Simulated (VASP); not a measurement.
# TlGaSe2 (R-3m) in VASP: further runs, part 2 of 2

VASP 6.6.1.

### 4 Single point, r2SCAN

This run uses another cell than the first one, of 24.44 Å³/atom, 0.973 times its volume.

POSCAR

```
TlGaSe2
1.0
    1.9147089256      1.1054577136      7.6964507851
   -1.9147089256      1.1054577136      7.6964507851
    0.0000000000     -2.2109154273      7.6964507851
Tl Ga Se
1 1 2
Direct
    1.0000000000      0.0000000000      0.0000000000
    0.5000000000      0.5000000000      0.5000000000
    0.2281699498      0.2281699498      0.2281699498
    0.7718300502      0.7718300502      0.7718300502
```

INCAR.step1

```
SYSTEM = TlGaSe2
PREC     = Accurate       ! precision mode
ENCUT    = 520            ! plane-wave cutoff, eV
ISMEAR   = -1             ! smearing method
SIGMA    = 0.02           ! smearing width, eV
LREAL    = .FALSE.        ! projectors in reciprocal space
LASPH    = .TRUE.         ! aspherical terms in the spheres
NELM     = 100            ! most SCF steps
NBANDS   = 27             ! bands
GGA      = PE             ! functional
ALGO     = Normal         ! electronic algorithm
EDIFF    = 1E-4           ! SCF threshold, eV
LWAVE    = .TRUE.         ! write WAVECAR
LCHARG   = .FALSE.        ! write CHGCAR
```

INCAR.step2

```
SYSTEM = TlGaSe2
PREC     = Accurate       ! precision mode
ENCUT    = 520            ! plane-wave cutoff, eV
EDIFF    = 1E-6           ! SCF threshold, eV
ISMEAR   = -1             ! smearing method
SIGMA    = 0.02           ! smearing width, eV
LREAL    = .FALSE.        ! projectors in reciprocal space
LASPH    = .TRUE.         ! aspherical terms in the spheres
NELM     = 100            ! most SCF steps
ALGO     = Normal         ! electronic algorithm
ISIF     = 2              ! what is computed and relaxed
LWAVE    = .FALSE.        ! write WAVECAR
LCHARG   = .FALSE.        ! write CHGCAR
METAGGA  = R2SCAN         ! meta-GGA
LMIXTAU  = .TRUE.       
NBANDS   = 27             ! bands
ISTART   = 1
```

KPOINTS

```
regular mesh
0
G
  8 8 8
  0 0 0
```

Potentials or basis: VASP PAW PBE potentials, release 64 (Tl_d, Ga_d, Se).

On the command line:

```bash
$ cat potpaw_PBE.64/Tl_d/POTCAR potpaw_PBE.64/Ga_d/POTCAR potpaw_PBE.64/Se/POTCAR > POTCAR
$ cp INCAR.step1 INCAR
$ mpirun -np 1 vasp_std > vasp.out
$ cp INCAR.step2 INCAR
$ mpirun -np 1 vasp_std > vasp.out
```

OUTCAR:

```text
SYSTEM = TlGaSe2
   PREC = Accurate
   ENCUT = 520
   EDIFF = 1E-6
   ISMEAR = -1
   LREAL = .FALSE.
   LASPH = .TRUE.
   NELM = 100
   ISIF = 2
   METAGGA = R2SCAN
   ISTART = 1

 ion  position               nearest neighbor table
   1  0.000  0.000  0.000-   4 3.28   4 3.28   3 3.28   3 3.28   4 3.28   3 3.28
   2  0.500  0.500  0.500-   3 2.63   3 2.63   4 2.63   4 2.63   3 2.63   4 2.63
   3  0.228  0.228  0.228-   2 2.63   2 2.63   2 2.63   1 3.28   1 3.28   1 3.28
   4  0.772  0.772  0.772-   2 2.63   2 2.63   2 2.63   1 3.28   1 3.28   1 3.28

  LATTYP: Found a trigonal (rhomboedric) cell.
 ALAT       =     8.0077151369
 COS(alpha) =     0.8856547078

  Lattice vectors:

 A1 = (   1.9147089256,   1.1054577136,   7.6964507851)
 A2 = (  -1.9147089256,   1.1054577136,   7.6964507851)
 A3 = (   0.0000000000,  -2.2109154273,   7.6964507851)

Analysis of symmetry for initial positions (statically):
=====================================================================
 Subroutine PRICEL returns:
 Original cell was already a primitive cell.

 Routine SETGRP: Setting up the symmetry group for a
 trigonal (rhombohedral) supercell.

 Subroutine GETGRP returns: Found 12 space group operations
 (whereof 12 operations were pure point group operations)
 out of a pool of 12 trial point group operations.

The static configuration has the point symmetry D_3d.

Analysis of symmetry for dynamics (positions and initial velocities):
=====================================================================
 Subroutine PRICEL returns:
 Original cell was already a primitive cell.

 Routine SETGRP: Setting up the symmetry group for a
 trigonal (rhombohedral) supercell.

 Subroutine GETGRP returns: Found 12 space group operations
 (whereof 12 operations were pure point group operations)
 out of a pool of 12 trial point group operations.

The dynamic configuration has the point symmetry D_3d.

 Subroutine INISYM returns: Found 12 space group operations
 (whereof 12 operations are pure point group operations),
 and found     1 'primitive' translations

[... 111 lines left out ...]
   EMIN   =  10.00;   EMAX   =-10.00  energy-range for DOS
   EFERMI =   0.00;   METHOD = LEGACY
   ISMEAR =    -1;   SIGMA  =   0.02  broadening in eV -4-tet -1-fermi 0-gaus
   EFERMI_NEDOS =   21; number of points for ismear=-14 and -15
   IALGO  =     38    algorithm
   IMIX   =      4    mixing-type and parameters
     AMIX     =   0.40;   BMIX     =  1.00
     AMIX_MAG =   1.60;   BMIX_MAG =  1.00
  volume/ion in A,a.u.               =      24.44       164.90
  Fermi-wavevector in a.u.,A,eV,Ry     =   1.194833  2.257907 19.424024  1.427626
  Thomas-Fermi vector in A             =   2.330813
   LORBIT       =      0    0 simple, 1 ext, 2 COOP (PROOUT), +10 PAW based schemes
   METAGGA = R2SCAN    functional components
   LHFCALC =     F    Hartree Fock is set to
   AEXX    =    0.0000 exact exchange contribution
   IVDW    =     0    specifies the selected vdW correction
   LEPSILON=     F    determine dielectric tensor
   LRPA    =     F    only Hartree local field effects (RPA)
 non-spin polarized calculation
  energy-cutoff  :      520.00
  volume of cell :       97.74
 maximum number of plane-waves:      2653
   NGX = 29   NGY = 29   NGZ = 29

 number of electron      38.0000003 magnetization

 Free energy of the ion-electron system (eV)
  ---------------------------------------------------
  ext. energy  EPLUGINS =         0.00000000
  ---------------------------------------------------
  free energy    TOTEN  =       -95.29620715 eV

  energy without entropy =      -95.29575377  energy(sigma->0) =      -95.29598046

 E-fermi :   4.4972     XC(G=0): -10.3948

 val. band max:        4.4662333841   @ k =   0.5000   0.5000   0.3750
 cond. band min:       4.6719599376   @ k =   0.5000   0.5000   0.5000
 fundamental gap:      0.2057265535
 Fermi energy:         4.4971681361

 k-point     1 :       0.0000    0.0000    0.0000
  band No.  band energies     occupation
      1     -11.0935      2.00000
      2     -11.0935      2.00000
      3     -11.0505      2.00000
      4     -11.0188      2.00000
      5     -11.0188      2.00000
      6     -10.1676      2.00000
[... 709 lines left out ...]
     26      11.2478      0.00000
     27      12.2205      0.00000

 [... further k-points ...]
[... 5 lines left out ...]
  --------------------------------------------------------------------------------------
  -------------------------------------------------------------------------------------
  Total        0.0121412      0.0121412      0.0304442      0.0000000     -0.0000000      0.0000000
  in kB        0.1990157      0.1990157      0.4990322      0.0000000     -0.0000000      0.0000000
  external PRESSURE =       0.2990212 kB  Pullay stress =       0.0000000 kB

 VOLUME and BASIS-vectors are now :
 -----------------------------------------------------------------------------
  energy-cutoff  :      520.00
  volume of cell :       97.74
      direct lattice vectors                 reciprocal lattice vectors
     1.914708926  1.105457714  7.696450785     0.261136298  0.150767112  0.043310006
    -1.914708926  1.105457714  7.696450785    -0.261136298  0.150767112  0.043310006
     0.000000000 -2.210915427  7.696450785     0.000000000 -0.301534224  0.043310006

 POSITION                                       TOTAL-FORCE (eV/Angst)
 -----------------------------------------------------------------------------------
      0.00000      0.00000      0.00000         0.000000      0.000000      0.000000
      0.00000     -0.00000     11.54468        -0.000000     -0.000000      0.000000
      0.00000     -0.00000      5.26830         0.000000      0.000000     -0.000147
      0.00000     -0.00000     17.82106         0.000000     -0.000000      0.000147
 -----------------------------------------------------------------------------------
    total drift:                                0.000000      0.000000     -0.000000

  FREE ENERGIE OF THE ION-ELECTRON SYSTEM (eV)
  ---------------------------------------------------
  free  energy   TOTEN  =       -95.2962071463 eV

  energy  without entropy=      -95.2957537670  energy(sigma->0) =      -95.29598046
```

OUTCAR.step1:

```text
SYSTEM = TlGaSe2
   PREC = Accurate
   ENCUT = 520
   ISMEAR = -1
   LREAL = .FALSE.
   LASPH = .TRUE.
[... 948 lines left out ...]
      0.00000     -0.00000     11.54468         0.000000     -0.000000      0.000000
      0.00000     -0.00000      5.26830         0.000000     -0.000000      0.170424
      0.00000     -0.00000     17.82106         0.000000      0.000000     -0.170424
 -----------------------------------------------------------------------------------
    total drift:                                0.000000      0.000000     -0.000000

  FREE ENERGIE OF THE ION-ELECTRON SYSTEM (eV)
  ---------------------------------------------------
  free  energy   TOTEN  =       -13.8058884383 eV

  energy  without entropy=      -13.8049772708  energy(sigma->0) =      -13.80543285
```

Run time: 15 min. Hardware: 1 thread of Intel Xeon 6975P-C (Granite Rapids), shared host; peak memory 0.64 GiB.

Results:

| Property | Result |
| --- | --- |
| Free energy | -95.2962 eV |
| Pressure | 0.0 GPa |
| Band gap on the k mesh | zero (band 19 reaches 4.67 eV, above the bottom of band 20 at 4.45 eV) |

Caveat: the PAW data sets were made with another functional, which shifts forces and pressure a little; spin-orbit coupling is left out, which moves the levels of the heavy elements.

### 5 The runs side by side

```csv
task,level,cell,cutoff (eV),gap on the mesh (eV),pressure (GPa)
single point,PBE,"a = 8.006 Å, angles 28.1°, 4 atoms",520,none,0.0
relaxation of cell and atoms,PBE,"relaxed from a = 6.447 Å, angles 33.6°, 4 atoms",600,none,0.0
single point,r2SCAN,"a = 8.008 Å, angles 27.7°, 4 atoms",520,none,0.0
```

Alike in all rows: potentials or basis VASP PAW PBE potentials, release 64 (Tl_d, Ga_d, Se); no spin polarisation; k mesh 8 × 8 × 8; smearing fermi-dirac 0.02 eV.

Caveats: spin-orbit coupling is left out, which moves the levels of the heavy elements; the volume moved by over 15 % at a fixed basis, so the end points are rough (some runs); the PAW data sets were made with another functional, which shifts forces and pressure a little (some runs).

Total energies depend on the potentials used, so only differences within one code and one set of settings carry meaning.
